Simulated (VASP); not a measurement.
Input:

```
MoTe2
1.0
    3.49353     0.00000     0.00000
   -1.74676     3.02548     0.00000
    0.00000     0.00000    26.98609
Te Mo
4 2
Cartesian
  0.00000   2.01699  11.88932
  0.00000   2.01699   8.25722
  1.74676   1.00849  18.72886
  1.74676   1.00849  15.09677
  1.74676   1.00849  10.07227
  0.00000   2.01699  16.91382
```

Calculation: HSE06 screened hybrid (exact exchange on a k-mesh reduced by 3x3x1), VASP's PBE PAW potentials (set 64) (plane waves; VASP). Run with PREC = Normal, EDIFF = 1E-5, 400 eV cut-off, 12×12×1 Γ-centred mesh, Gaussian smearing of 0.050 eV, potentials Te Mo.

Exact exchange is summed on a reduced mesh (NKRED).

Q: Predict the energy per atom (σ→0), largest force.

A: 
```yaml
energy per atom (σ→0): -7.256 eV/atom
largest_force: 0.544 eV/Å
```

The cell is a sheet with vacuum, built from MoTe2 (2H layered). It holds two layers. The geometry was held fixed, not relaxed with HSE06, and this run has no dispersion correction, so forces remain on the atoms.
